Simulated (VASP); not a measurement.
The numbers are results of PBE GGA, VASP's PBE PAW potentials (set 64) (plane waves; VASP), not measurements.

VASP ran on this input.

**KPOINTS**
```
Automatic mesh
0
Gamma
10 10 6
0 0 0
```

**POSCAR**
```
AlN
10.0800150
  0.1560092734  -0.2688716293   0.0000000000
  0.1560092734   0.2688716293   0.0000000000
  0.0000000000   0.0000000000   0.5000000184
Al N
2 2
Cart
  0.1560092734  -0.0896240557   0.2500620969
  0.1560092734   0.0896240557   0.0000620877
  0.1560092734  -0.0896240557   0.4409379286
  0.1560092734   0.0896240557   0.1909379193
```

INCAR:
```
LASPH=.TRUE.   # aspherical one-centre terms
LCHARG=.FALSE.
ISIF=2
ENCUT=600   # plane-wave cut-off (eV)
ALGO=Normal   # blocked Davidson
NELM=100   # most electronic steps
ISMEAR=0   # Gaussian
SIGMA=0.05
EDIFF=1E-7
GGA=PE   # PBE
PREC=Accurate
LREAL=.FALSE.
SYSTEM=AlN
LWAVE=.FALSE.
```

POTCAR, in this order: Al N (PBE.64 set). Program: vasp_std.

What does the run give for the energy per atom (σ→0), pressure?

* **energy per atom (σ→0)**: -7.445 eV/atom
* **pressure**: -2.06 GPa

File OSZICAR:
```
...
DAV:   8    -0.297847910942E+02    0.71796E-02   -0.79652E-02  3568   0.318E+00    0.501E-01
DAV:   9    -0.297798677226E+02    0.49234E-02   -0.19817E-02  3852   0.105E+00    0.247E-01
DAV:  10    -0.297804494157E+02   -0.58169E-03   -0.27427E-03  3588   0.418E-01    0.140E-01
DAV:  11    -0.297803475549E+02    0.10186E-03   -0.31708E-04  3580   0.145E-01    0.344E-02
DAV:  12    -0.297803499959E+02   -0.24410E-05   -0.10264E-05  3340   0.351E-02    0.873E-03
DAV:  13    -0.297803495684E+02    0.42755E-06   -0.92796E-06  3600   0.244E-02    0.575E-03
DAV:  14    -0.297803495078E+02    0.60562E-07   -0.49425E-07  3448   0.638E-03
   1 F= -.29780350E+02 E0= -.29780350E+02  d E =-.652687E-15
```

The compound is AlN in the wurtzite structure. This cell was strained or had an atom moved on purpose.
